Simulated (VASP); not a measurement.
# TlCrO2 (P-3m1) in VASP: single point with PBE+U

Aim: the single point of TlCrO2 with PBE+U.

All numbers are computed with VASP 6.6.1; they aren't measurements. Logs are shortened: lines on timing, memory, paths and dates and some standing lists are left out, and cuts for length are marked.

## (1) The cell of the first run

The structure is trigonal, space group P-3m1 (No. 164). The conventional cell has a = 3.611 Å, b = 3.611 Å, c = 6.983 Å, α = 90.00°, β = 90.00°, γ = 120.00°. Cr (site symmetry -3m) has 6 O at 2.45 Å within 3.2 Å. Tl (site symmetry -3m) has 6 O at 3.04 Å and 2 Cr at 3.49 Å and 6 Tl at 3.61 Å within 4.0 Å. Within 3.4 Å of O (site symmetry 3m) lie 3 Cr at 2.45 Å and 3 Tl at 3.04 Å and 3 O at 3.30 Å.

## (2) Single point, PBE+U, non-collinear spin, typed start, spin-orbit coupling

File INCAR:

```
  ALGO = Normal
  EDIFF = 1E-6
  ENCUT = 520
  GGA = PE
  GGA_COMPAT = False
  ISIF = 2
  ISMEAR = -1
  LASPH = True
  LCHARG = False
  LDAU = True
  LDAUJ = 0 0 0
  LDAUL = 2 -1 -1
  LDAUPRINT = 1
  LDAUTYPE = 2
  LDAUU = 3.5 0 0
  LMAXMIX = 4
  LORBIT = 11
  LORBMOM = True
  LREAL = False
  LSORBIT = True
  LWAVE = False
  MAGMOM = 0 3.34 0 0 0 0 0 0 0 0 0 0
  NBANDS = 51
  NELM = 150
  PREC = Accurate
  SIGMA = 0.025
```

File KPOINTS:

```
k-points
0
Gamma
  6 6 3
```

File POSCAR:

```
TlCrO2
1.0
    3.6106250000      0.0000000000      0.0000000000
   -1.8053120000      3.1268930000      0.0000000000
    0.0000000000      0.0000000000      6.9833580000
Cr Tl O
1 1 2
Direct
    0.0000000000      0.0000000000      0.5000000000
    0.0000000000      0.0000000000      0.0000000000
    0.6666666700      0.3333333300      0.6833026200
    0.3333333300      0.6666666700      0.3166973800
```

Potentials or basis: VASP PAW PBE potentials, release 64 (Cr_pv, Tl_d, O).

Command:

```console
cat potpaw_PBE.64/Cr_pv/POTCAR potpaw_PBE.64/Tl_d/POTCAR potpaw_PBE.64/O/POTCAR > POTCAR
mpirun -np 1 vasp_ncl > vasp.out
```

OUTCAR:

```text
EDIFF = 1E-6
   ENCUT = 520
   GGA = PE
   ISIF = 2
   ISMEAR = -1
   LASPH = True
   LORBIT = 11
   LREAL = False
   LSORBIT = True
   NELM = 150
   PREC = Accurate

 ion  position               nearest neighbor table
   1  0.000  0.000  0.500-   3 2.45   4 2.45   4 2.45   3 2.45   3 2.45   4 2.45   2 3.49   2 3.49

   2  0.000  0.000  0.000-   3 3.04   4 3.04   4 3.04   3 3.04   3 3.04   4 3.04   1 3.49   1 3.49

   3  0.667  0.333  0.683-   1 2.45   1 2.45   1 2.45   2 3.04   2 3.04   2 3.04
   4  0.333  0.667  0.317-   1 2.45   1 2.45   1 2.45   2 3.04   2 3.04   2 3.04

  LATTYP: Found a hexagonal cell.
 ALAT       =     3.6106250000
 C/A-ratio  =     1.9341133460

  Lattice vectors:

 A1 = (   3.6106250000,   0.0000000000,   0.0000000000)
 A2 = (  -1.8053120000,   3.1268930000,   0.0000000000)
 A3 = (   0.0000000000,   0.0000000000,   6.9833580000)

Analysis of symmetry for initial positions (statically):
=====================================================================
 Subroutine PRICEL returns:
 Original cell was already a primitive cell.

 Routine SETGRP: Setting up the symmetry group for a
 hexagonal supercell.

 Subroutine GETGRP returns: Found 12 space group operations
 (whereof 12 operations were pure point group operations)
 out of a pool of 24 trial point group operations.

The static configuration has the point symmetry D_3d.

Analysis of symmetry for dynamics (positions and initial velocities):
=====================================================================
 Subroutine PRICEL returns:
 Original cell was already a primitive cell.

 Routine SETGRP: Setting up the symmetry group for a
 hexagonal supercell.

 Subroutine GETGRP returns: Found 12 space group operations
 (whereof 12 operations were pure point group operations)
 out of a pool of 24 trial point group operations.

The dynamic configuration has the point symmetry D_3d.

Analysis of structural, dynamic, and magnetic symmetry:
=====================================================================
 Subroutine PRICEL returns:
 Original cell was already a primitive cell.

 Routine SETGRP: Setting up the symmetry group for a
 hexagonal supercell.

 Subroutine GETGRP returns: Found  2 space group operations
 (whereof  2 operations were pure point group operations)
[... 1491 lines left out ...]
      1.80531      1.04230      4.77175         0.000005     -0.000087     -1.893801
      0.00000      2.08460      2.21161        -0.000005      0.000087      1.893801
 -----------------------------------------------------------------------------------
    total drift:                               -0.000000      0.000000      0.000000

  FREE ENERGIE OF THE ION-ELECTRON SYSTEM (eV)
  ---------------------------------------------------
  free  energy   TOTEN  =       -22.5675973102 eV

  energy  without entropy=      -22.5675971867  energy(sigma->0) =      -22.56759725

 orbital moment (x)

 # of ion     p       d       tot
 ----------------------------------------
  1         0.000   0.000   0.000
  2         0.000   0.000   0.000
  3        -0.000   0.000  -0.000
  4        -0.000   0.000  -0.000
 ----------------------------------------
           -0.000   0.000   0.000

 orbital moment (y)

 # of ion     p       d       tot
 ----------------------------------------
  1        -0.000  -0.049  -0.049
  2        -0.001  -0.000  -0.001
  3         0.001   0.000   0.001
  4         0.001   0.000   0.001
 ----------------------------------------
            0.002  -0.049  -0.047

 orbital moment (z)

 # of ion     p       d       tot
 ----------------------------------------
  1         0.000   0.000   0.000
  2         0.000   0.000   0.000
  3        -0.000   0.000  -0.000
  4        -0.000   0.000  -0.000
 ----------------------------------------
           -0.000   0.000   0.000

 Spin-Orbit-Coupling matrix elements

 Ion:    1  E_soc:     -0.0220567
 l=   1
     0.0000000    -0.0029959    -0.0029948
    -0.0029959     0.0000000    -0.0029946
    -0.0029948    -0.0029946     0.0000000
 l=   2
     0.0000000    -0.0001541     0.0000000    -0.0001350    -0.0005896
    -0.0001541     0.0000000    -0.0004688    -0.0001152    -0.0001349
     0.0000000    -0.0004688     0.0000000    -0.0002909     0.0000000
    -0.0001350    -0.0001152    -0.0002909     0.0000000    -0.0001545
    -0.0005896    -0.0001349     0.0000000    -0.0001545     0.0000000
 l=   3
     0.0000000     0.0000000     0.0000000     0.0000000     0.0000000     0.0000000     0.0000000
     0.0000000     0.0000000     0.0000000     0.0000000     0.0000000     0.0000000     0.0000000
     0.0000000     0.0000000     0.0000000     0.0000000     0.0000000     0.0000000     0.0000000
     0.0000000     0.0000000     0.0000000     0.0000000     0.0000000     0.0000000     0.0000000
[... 49 lines left out ...]
 l=   2
     0.0000000     0.0000000     0.0000000     0.0000000     0.0000000
     0.0000000     0.0000000     0.0000000     0.0000000     0.0000000
     0.0000000     0.0000000     0.0000000     0.0000000     0.0000000
     0.0000000     0.0000000     0.0000000     0.0000000     0.0000000
     0.0000000     0.0000000     0.0000000     0.0000000     0.0000000
 l=   3
     0.0000000     0.0000000     0.0000000     0.0000000     0.0000000     0.0000000     0.0000000
     0.0000000     0.0000000     0.0000000     0.0000000     0.0000000     0.0000000     0.0000000
     0.0000000     0.0000000     0.0000000     0.0000000     0.0000000     0.0000000     0.0000000
     0.0000000     0.0000000     0.0000000     0.0000000     0.0000000     0.0000000     0.0000000
     0.0000000     0.0000000     0.0000000     0.0000000     0.0000000     0.0000000     0.0000000
     0.0000000     0.0000000     0.0000000     0.0000000     0.0000000     0.0000000     0.0000000
     0.0000000     0.0000000     0.0000000     0.0000000     0.0000000     0.0000000     0.0000000

 total charge

# of ion       s       p       d       tot
------------------------------------------
    1        0.187   6.105   3.773  10.066
    2        1.270   0.153   9.669  11.093
    3        1.573   3.232   0.000   4.805
    4        1.573   3.232   0.000   4.805
--------------------------------------------------
tot          4.604  12.722  13.442  30.768

 magnetization (x)

# of ion       s       p       d       tot
------------------------------------------
    1       -0.000  -0.000  -0.006  -0.006
    2        0.000  -0.000   0.000   0.000
    3        0.000   0.000   0.000   0.000
    4        0.000   0.000   0.000   0.000
--------------------------------------------------
tot         -0.000   0.001  -0.006  -0.005

 magnetization (y)

# of ion       s       p       d       tot
------------------------------------------
    1        0.048   0.024   3.380   3.452
    2       -0.013   0.005  -0.001  -0.009
    3       -0.002  -0.275   0.000  -0.277
    4       -0.002  -0.275   0.000  -0.277
--------------------------------------------------
tot          0.031  -0.521   3.379   2.889

 magnetization (z)

# of ion       s       p       d       tot
------------------------------------------
    1       -0.000  -0.000  -0.006  -0.006
    2        0.000  -0.000   0.000   0.000
    3        0.000   0.001   0.000   0.001
    4        0.000   0.001   0.000   0.001
--------------------------------------------------
tot         -0.000   0.001  -0.006  -0.005
```

stdout:

```text
POSCAR found type information on POSCAR CrTlO
 POSCAR found :  3 types and       4 ions
 scaLAPACK will be used
 LDA part: xc-table for (Slater+PW92), standard interpolation
 POSCAR, INCAR and KPOINTS ok, starting setup
 FFT: planning ... GRIDC
 FFT: planning ... GRID_SOFT
 FFT: planning ... GRID
 WAVECAR not read
 entering main loop
```

Wall time 10 min (1 thread of Intel Xeon 6975P-C (Granite Rapids), shared host); peak memory 0.58 GiB.

What came out:

```yaml
Free_energy: -22.5676 eV
Pressure: -18.9 GPa
Largest_force: 1.894 eV/Å
Net_moment: 3.00 μB per cell
Valence_electrons_inside_the_program's_atomic_spheres: Cr 10.07; Tl 11.09; O 4.80
```

Forces on the atoms (eV/Å):
```
Cr   0.000  0.000  0.000
Tl   0.000  0.000  0.000
O    0.000  0.000 -1.894
O    0.000  0.000  1.894
```

Moments on the atoms (μB; x, y, z):
```
Cr  -0.01  3.45 -0.01
Tl   0.00 -0.01  0.00
O    0.00 -0.28  0.00
O    0.00 -0.28  0.00
```

Caveat: the cell stands under tension; a cell with one magnetic atom can't hold antiferromagnetic order, which such compounds often take; forces of over 1 eV/Å act on the atoms, so gaps and moduli don't describe the material at rest.
